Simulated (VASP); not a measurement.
# TlPbCl3 (perovskite type (invented)) (Pm-3m) in VASP: notebook

TlPbCl3 (perovskite type (invented)) is run at these levels: LDA; tasks: single point, relaxation of cell and atoms.

Program: VASP 6.6.1. These are calculated values, not measurements. Logs are shortened: lines on timing, memory, paths and dates and some standing lists are left out, and cuts for length are marked.

**1. The cell of the first run**

It takes space group Pm-3m (No. 221, cubic). Conventional cell: a = 5.475 Å, b = 5.475 Å, c = 5.475 Å, α = 90.00°, β = 90.00°, γ = 90.00°. Within 5.1 Å of Tl (site symmetry m-3m) lie 12 Cl at 3.87 Å and 8 Pb at 4.74 Å. Within 3.6 Å of Pb (site symmetry m-3m) lie 6 Cl at 2.74 Å. Cl (site symmetry 4/mmm) has 2 Pb at 2.74 Å within 3.6 Å.

**2. Single point, LDA**

Input file INCAR:

```
SYSTEM = TlPbCl3
  PREC = Accurate
  ENCUT = 520
  EDIFF = 1E-7
  ISMEAR = 0
  SIGMA = 0.02
  LREAL = .FALSE.
  LASPH = .TRUE.
  NELM = 60
  ALGO = Normal
  ISIF = 2
  LWAVE = .FALSE.
  LCHARG = .TRUE.
  LELF = .TRUE.
  LVHAR = .TRUE.
  NBANDS = 32
```

Input file KPOINTS:

```
regular mesh
0
G
  6 6 6
  0 0 0
```

Input file POSCAR:

```
TlPbCl3
1.0
    5.4748965148      0.0000000000      0.0000000000
    0.0000000000      5.4748965148      0.0000000000
    0.0000000000      0.0000000000      5.4748965148
Tl Pb Cl
1 1 3
Direct
    0.0000000000      0.0000000000      0.0000000000
    0.5000000000      0.5000000000      0.5000000000
    0.5000000000      0.5000000000      0.0000000000
    0.5000000000      0.0000000000      0.5000000000
    0.0000000000      0.5000000000      0.5000000000
```

Potentials or basis: VASP PAW LDA potentials, release 64 (Tl_d, Pb_d, Cl).

Started as:

```sh
cat potpaw_LDA.64/Tl_d/POTCAR potpaw_LDA.64/Pb_d/POTCAR potpaw_LDA.64/Cl/POTCAR > POTCAR
mpirun -np 1 vasp_std > vasp.out
```

OUTCAR:

```text
SYSTEM = TlPbCl3
   PREC = Accurate
   ENCUT = 520
   EDIFF = 1E-7
   ISMEAR = 0
   LREAL = .FALSE.
   LASPH = .TRUE.
   NELM = 60
   ISIF = 2

 ion  position               nearest neighbor table
   1  0.000  0.000  0.000-
   2  0.500  0.500  0.500-   3 2.74   4 2.74   5 2.74   3 2.74   4 2.74   5 2.74
   3  0.500  0.500  0.000-   2 2.74   2 2.74
   4  0.500  0.000  0.500-   2 2.74   2 2.74
   5  0.000  0.500  0.500-   2 2.74   2 2.74

  LATTYP: Found a simple cubic cell.
 ALAT       =     5.4748965148

  Lattice vectors:

 A1 = (   5.4748965148,   0.0000000000,   0.0000000000)
 A2 = (   0.0000000000,   5.4748965148,   0.0000000000)
 A3 = (   0.0000000000,   0.0000000000,   5.4748965148)

Analysis of symmetry for initial positions (statically):
=====================================================================
 Subroutine PRICEL returns:
 Original cell was already a primitive cell.

 Routine SETGRP: Setting up the symmetry group for a
 simple cubic supercell.

 Subroutine GETGRP returns: Found 48 space group operations
 (whereof 48 operations were pure point group operations)
 out of a pool of 48 trial point group operations.

The static configuration has the point symmetry O_h .

Analysis of symmetry for dynamics (positions and initial velocities):
=====================================================================
 Subroutine PRICEL returns:
 Original cell was already a primitive cell.

 Routine SETGRP: Setting up the symmetry group for a
 simple cubic supercell.

 Subroutine GETGRP returns: Found 48 space group operations
 (whereof 48 operations were pure point group operations)
 out of a pool of 48 trial point group operations.

The dynamic configuration has the point symmetry O_h .

 Subroutine INISYM returns: Found 48 space group operations
 (whereof 48 operations are pure point group operations),
 and found     1 'primitive' translations

----------------------------------------------------------------------------------------

                                     Primitive cell

  volume of cell :     164.1072

  direct lattice vectors                    reciprocal lattice vectors
     5.474896515  0.000000000  0.000000000     0.182651854  0.000000000  0.000000000
     0.000000000  5.474896515  0.000000000     0.000000000  0.182651854  0.000000000
     0.000000000  0.000000000  5.474896515     0.000000000  0.000000000  0.182651854

  length of vectors
     5.474896515  5.474896515  5.474896515     0.182651854  0.182651854  0.182651854

  position of ions in fractional coordinates (direct lattice)
     0.000000000  0.000000000  0.000000000
     0.500000000  0.500000000  0.500000000
     0.500000000  0.500000000  0.000000000
     0.500000000  0.000000000  0.500000000
     0.000000000  0.500000000  0.500000000

  ion indices of the primitive-cell ions
   primitive index   ion index
                 1           1
                 2           2
                 3           3
                 4           4
                 5           5

----------------------------------------------------------------------------------------

 KPOINTS: regular mesh

Automatic generation of k-mesh.
 Grid dimensions read from file:
 generate k-points for:    6    6    6

 Generating k-lattice:

  Cartesian coordinates                     Fractional coordinates (reciprocal lattice)
     0.030441976  0.000000000  0.000000000     0.166666667  0.000000000  0.000000000
     0.000000000  0.030441976  0.000000000     0.000000000  0.166666667  0.000000000
     0.000000000  0.000000000  0.030441976     0.000000000  0.000000000  0.166666667

  Length of vectors
     0.030441976  0.030441976  0.030441976

  Shift w.r.t. Gamma in fractional coordinates (k-lattice)
     0.000000000  0.000000000  0.000000000

 Subroutine IBZKPT returns following result:
 ===========================================

 Found     20 irreducible k-points:

 Following reciprocal coordinates:
            Coordinates               Weight
  0.000000  0.000000  0.000000      1.000000
  0.166667  0.000000  0.000000      6.000000
  0.333333  0.000000  0.000000      6.000000
  0.500000  0.000000  0.000000      3.000000
  0.166667  0.166667  0.000000     12.000000
  0.333333  0.166667  0.000000     24.000000
[... 12 lines left out ...]
  0.500000  0.500000  0.333333      6.000000
  0.500000  0.500000  0.500000      1.000000
   k-points           NKPTS =     20   k-points in BZ     NKDIM =     20   number of bands    NBANDS=     32
   number of dos      NEDOS =    301   number of ions     NIONS =      5
   total plane-waves  NPLWV =  74088
   dimension x,y,z NGX =    42 NGY =   42 NGZ =   42
   dimension x,y,z NGXF=    84 NGYF=   84 NGZF=   84
   ions per type =               1   1   3
   NGX,Y,Z   is equivalent  to a cutoff of  12.75, 12.75, 12.75 a.u.
   NGXF,Y,Z  is equivalent  to a cutoff of  25.51, 25.51, 25.51 a.u.
 SYSTEM =  TlPbCl3
   PREC   = accura    normal or accurate (medium, high low for compatibility)
   ISTART =      0    job   : 0-new  1-cont  2-samecut
   ICHARG =      2    charge: 1-file 2-atom 10-const
   ISPIN  =      1    spin polarized calculation?
   LNONCOLLINEAR =      F non collinear calculations
   LSORBIT =      F    spin-orbit coupling
   LASPH  =      T    aspherical Exc in radial PAW
   ENCUT  =  520.0 eV  38.22 Ry    6.18 a.u.  10.18 10.18 10.18*2*pi/ulx,y,z
   NELM   =     60;   NELMIN=  2; NELMDL= -5     # of ELM steps
   EDIFF  = 0.1E-06   stopping-criterion for ELM
   LREAL  =      F    real-space projection
   EDIFFG = 0.1E-05   stopping-criterion for IOM
   NSW    =      0    number of steps for IOM
   IBRION =     -1    ionic relax: 0-MD 1-quasi-New 2-CG
   NFREE  =      0    steps in history (QN), initial steepest desc. (CG)
   ISIF   =      2    stress and relaxation
   ISYM   =      2    0-nonsym 1-usesym 2-fastsym
   POTIM  = 0.5000    time-step for ionic-motion
   TEBEG  =    0.0;   TEEND  =   0.0 temperature during run
   PSTRESS=    0.0 pullay stress
   NELECT =      48.0000    total number of electrons
   NUPDOWN=      -1.0000    fix difference up-down
   EMIN   =  10.00;   EMAX   =-10.00  energy-range for DOS
   EFERMI =   0.00;   METHOD = LEGACY
   ISMEAR =     0;   SIGMA  =   0.02  broadening in eV -4-tet -1-fermi 0-gaus
   EFERMI_NEDOS =   21; number of points for ismear=-14 and -15
   IALGO  =     38    algorithm
   IMIX   =      4    mixing-type and parameters
     AMIX     =   0.40;   BMIX     =  1.00
     AMIX_MAG =   1.60;   BMIX_MAG =  1.00
  volume/ion in A,a.u.               =      32.82       221.49
  Fermi-wavevector in a.u.,A,eV,Ry     =   1.086707  2.053579 16.067571  1.180933
  Thomas-Fermi vector in A             =   2.222850
   LORBIT       =      0    0 simple, 1 ext, 2 COOP (PROOUT), +10 PAW based schemes
   GGA     = CA    functional components
   LHFCALC =     F    Hartree Fock is set to
   AEXX    =    0.0000 exact exchange contribution
   IVDW    =     0    specifies the selected vdW correction
   LEPSILON=     F    determine dielectric tensor
   LRPA    =     F    only Hartree local field effects (RPA)
 non-spin polarized calculation
 Gauss-broadening in eV      SIGMA  =   0.02
  energy-cutoff  :      520.00
  volume of cell :      164.11
 maximum number of plane-waves:      4468
 NGX is ok and might be reduce to    42
   NGX = 21   NGY = 21   NGZ = 21

 number of electron      47.9999985 magnetization

 Free energy of the ion-electron system (eV)
  ---------------------------------------------------
  ext. energy  EPLUGINS =         0.00000000
  ---------------------------------------------------
  free energy    TOTEN  =       -18.35661344 eV

  energy without entropy =      -18.35661344  energy(sigma->0) =      -18.35661344

 E-fermi :   2.9217     XC(G=0):  -8.5676

 val. band max:        2.8405642169   @ k =   0.5000   0.5000   0.5000
 cond. band min:       3.7991540116   @ k =   0.5000   0.0000   0.0000
 fundamental gap:      0.9585897947
 Fermi energy:         2.9216908312

 k-point     1 :       0.0000    0.0000    0.0000
  band No.  band energies     occupation
      1     -14.3698      2.00000
      2     -14.3698      2.00000
      3     -13.9929      2.00000
      4     -13.9929      2.00000
      5     -13.9929      2.00000
      6     -12.9996      2.00000
[... 24 lines left out ...]
     31       8.6135      0.00000
     32       8.6135      0.00000

 k-point     2 :       0.1667    0.0000    0.0000
  band No.  band energies     occupation
      1     -14.3696      2.00000
      2     -14.3344      2.00000
      3     -13.9935      2.00000
      4     -13.9935      2.00000
      5     -13.9929      2.00000
      6     -12.9546      2.00000
[... 24 lines left out ...]
     31       8.3855      0.00000
     32       8.3855      0.00000

 k-point     3 :       0.3333    0.0000    0.0000
  band No.  band energies     occupation
      1     -14.3694      2.00000
      2     -14.2614      2.00000
      3     -13.9946      2.00000
      4     -13.9946      2.00000
      5     -13.9928      2.00000
      6     -12.8099      2.00000
[... 24 lines left out ...]
     31       8.7238      0.00000
     32       8.9458      0.00000

 k-point     4 :       0.5000    0.0000    0.0000
  band No.  band energies     occupation
      1     -14.3692      2.00000
      2     -14.2239      2.00000
      3     -13.9952      2.00000
      4     -13.9952      2.00000
      5     -13.9928      2.00000
      6     -12.6189      2.00000
[... 24 lines left out ...]
     31       9.1410      0.00000
     32       9.1755      0.00000

 k-point     5 :       0.1667    0.1667    0.0000
  band No.  band energies     occupation
      1     -14.3525      2.00000
      2     -14.3146      2.00000
      3     -13.9940      2.00000
      4     -13.9934      2.00000
      5     -13.9934      2.00000
      6     -12.9132      2.00000
[... 444 lines left out ...]
     31       9.9482      0.00000
     32       9.9554      0.00000

 k-point    18 :       0.5000    0.3333    0.3333
  band No.  band energies     occupation
      1     -14.1846      2.00000
      2     -14.1345      2.00000
      3     -13.9970      2.00000
      4     -13.9970      2.00000
      5     -13.9964      2.00000
      6     -12.4926      2.00000
[... 24 lines left out ...]
     31      10.0051      0.00000
     32      10.1058      0.00000

 k-point    19 :       0.5000    0.5000    0.3333
  band No.  band energies     occupation
      1     -14.1606      2.00000
      2     -14.1056      2.00000
      3     -13.9976      2.00000
      4     -13.9970      2.00000
      5     -13.9970      2.00000
      6     -12.4424      2.00000
[... 24 lines left out ...]
     31       9.9785      0.00000
     32      10.0302      0.00000

 k-point    20 :       0.5000    0.5000    0.5000
  band No.  band energies     occupation
      1     -14.1056      2.00000
      2     -14.1056      2.00000
      3     -13.9976      2.00000
      4     -13.9976      2.00000
      5     -13.9976      2.00000
      6     -12.4418      2.00000
[... 24 lines left out ...]
     31       9.7998      0.00000
     32       9.7998      0.00000

------------------------ aborting loop because EDIFF is reached ----------------------------------------

  FORCE on cell =-STRESS in cart. coord.  units (eV):
  Direction    XX          YY          ZZ          XY          YZ          ZX
  --------------------------------------------------------------------------------------
  -------------------------------------------------------------------------------------
  Total       -0.0350417     -0.0350417     -0.0350417     -0.0000000      0.0000000     -0.0000000
  in kB       -0.3421122     -0.3421122     -0.3421122     -0.0000000      0.0000000     -0.0000000
  external PRESSURE =      -0.3421122 kB  Pullay stress =       0.0000000 kB

 VOLUME and BASIS-vectors are now :
 -----------------------------------------------------------------------------
  energy-cutoff  :      520.00
  volume of cell :      164.11
      direct lattice vectors                 reciprocal lattice vectors
     5.474896515  0.000000000  0.000000000     0.182651854  0.000000000  0.000000000
     0.000000000  5.474896515  0.000000000     0.000000000  0.182651854  0.000000000
     0.000000000  0.000000000  5.474896515     0.000000000  0.000000000  0.182651854

 POSITION                                       TOTAL-FORCE (eV/Angst)
 -----------------------------------------------------------------------------------
      0.00000      0.00000      0.00000         0.000000      0.000000      0.000000
      2.73745      2.73745      2.73745         0.000000      0.000000      0.000000
      2.73745      2.73745      0.00000         0.000000      0.000000      0.000000
      2.73745      0.00000      2.73745         0.000000      0.000000      0.000000
      0.00000      2.73745      2.73745         0.000000      0.000000      0.000000
 -----------------------------------------------------------------------------------
    total drift:                                0.000000     -0.000000     -0.000000

  FREE ENERGIE OF THE ION-ELECTRON SYSTEM (eV)
  ---------------------------------------------------
  free  energy   TOTEN  =       -18.3566134440 eV

  energy  without entropy=      -18.3566134440  energy(sigma->0) =      -18.35661344
```

Wall time 52 s (1 thread of Intel Xeon 6975P-C (Granite Rapids), shared host); peak memory 0.27 GiB.

What came out:

```
Free energy            : -18.3566 eV
Pressure               : 0.0 GPa
Band gap on the k mesh : 0.96 eV (least direct gap 1.49 eV)
```

Caveat: spin-orbit coupling is left out, which moves the levels of the heavy elements. A k mesh can miss the band edges.

**3. Relaxation of cell and atoms, LDA**

This run uses another cell than the first one, of 43.20 Å³/atom.

Input file INCAR:

```
SYSTEM = TlPbCl3
ALGO = Normal
EDIFF = 1E-7
EDIFFG = -0.005
ENCUT = 600
IBRION = 2
ISIF = 3
ISMEAR = 0
LASPH = .TRUE.
LCHARG = .FALSE.
LREAL = .FALSE.
LWAVE = .FALSE.
NELM = 60
NSW = 100
PREC = Accurate
SIGMA = 0.02
```

Input file KPOINTS:

```
k-points
0
G
  6 6 6
  0 0 0
```

Edit POSCAR of step 2 so:

```diff
@@ -2,5 +2,5 @@
 1.0
-    5.4748965148      0.0000000000      0.0000000000
-    0.0000000000      5.4748965148      0.0000000000
-    0.0000000000      0.0000000000      5.4748965148
+    6.0000000000      0.0000000000      0.0000000000
+    0.0000000000      6.0000000000      0.0000000000
+    0.0000000000      0.0000000000      6.0000000000
 Tl Pb Cl
```

Potentials or basis: VASP PAW LDA potentials, release 64 (Tl_d, Pb_d, Cl).

Started as:

```sh
cat potpaw_LDA.64/Tl_d/POTCAR potpaw_LDA.64/Pb_d/POTCAR potpaw_LDA.64/Cl/POTCAR > POTCAR
mpirun -np 1 vasp_std > vasp.out
```

Run time: 7.2 min. Hardware: 1 thread of Intel Xeon 6975P-C (Granite Rapids), shared host; peak memory 0.38 GiB.

Results (log left out):

```
Free energy                           : -18.3587 eV
Relaxed volume                        : 32.82 Å³/atom
Relaxed cell                          : a = 5.475 Å, b = 5.475 Å, c = 5.475 Å, α = 90.00°, β = 90.00°, γ = 90.00°
Space group after relaxing (to 0.1 Å) : Pm-3m (No. 221)
Energy gained by relaxing             : 183.5 meV/atom
Ionic steps                           : 17
Pressure after relaxing               : 0.0 GPa
Band gap on the k mesh                : 0.96 eV (least direct gap 1.49 eV)
```

The path:
| step | energy change (eV) | largest force (eV/Å) | pressure (GPa) | volume (Å³) |
| --- | --- | --- | --- | --- |
| 1 | 0.0000 | 0.0000 | -4.38 | 216.00 |
| 2 | -0.7801 | 0.0000 | -2.37 | 181.18 |
| 3 | -0.9156 | 0.0000 | -0.35 | 166.17 |
| 4 | -0.9177 | 0.0000 | 0.06 | 163.89 |
| 5 | -0.9175 | 0.0000 | -0.12 | 164.84 |
| 6 | -0.9175 | 0.0000 | -0.11 | 164.83 |
| 7 | -0.9175 | 0.0000 | -0.11 | 164.79 |
| 8 | -0.9175 | 0.0000 | -0.11 | 164.79 |
| 9 | -0.9175 | 0.0000 | -0.11 | 164.79 |
| 10 | -0.9175 | 0.0000 | -0.10 | 164.78 |
| 11 | -0.9175 | 0.0000 | -0.11 | 164.78 |
| 12 | -0.9176 | 0.0000 | -0.10 | 164.77 |
| 13 | -0.9176 | 0.0000 | -0.10 | 164.75 |
| 14 | -0.9176 | 0.0000 | -0.09 | 164.70 |
| 15 | -0.9176 | 0.0000 | -0.07 | 164.62 |
| 16 | -0.9177 | 0.0000 | -0.04 | 164.45 |
| 17 | -0.9177 | 0.0000 | 0.02 | 164.10 |

Final structure:
```
Tl Pb Cl
1.0
     5.47485    0.00000    0.00000
     0.00000    5.47485    0.00000
     0.00000    0.00000    5.47485
Tl Pb Cl
1 1 3
Cartesian
  0.0000 0.0000 5.4748
  2.7374 2.7374 2.7374
  2.7374 2.7374 5.4748
  2.7374 0.0000 2.7374
  0.0000 2.7374 2.7374
```

Levels at points of the mesh, in eV from the valence-band top:
| k point | band 20 | band 21 | band 22 | band 23 | band 24 | band 25 | band 26 | band 27 | band 28 |
| --- | --- | --- | --- | --- | --- | --- | --- | --- | --- |
| (0.00, 0.00, 0.00) | -3.26 | -3.26 | -3.21 | -3.21 | -3.21 | 2.73 | 2.73 | 2.73 | 5.00 |
| (0.50, 0.00, 0.00) | -3.31 | -3.30 | -3.18 | -3.18 | -1.98 | 0.96 | 2.24 | 2.24 | 2.72 |
| (0.50, 0.50, 0.00) | -3.38 | -3.38 | -3.26 | -2.71 | -0.95 | 1.66 | 1.66 | 1.79 | 2.31 |
| (0.50, 0.50, 0.50) | -3.25 | -2.71 | -2.71 | -2.71 | 0.00 | 1.49 | 1.49 | 1.49 | 2.48 |

Caveat: the volume moved by over 15 % at a fixed basis, so the end points are rough; spin-orbit coupling is left out, which moves the levels of the heavy elements.
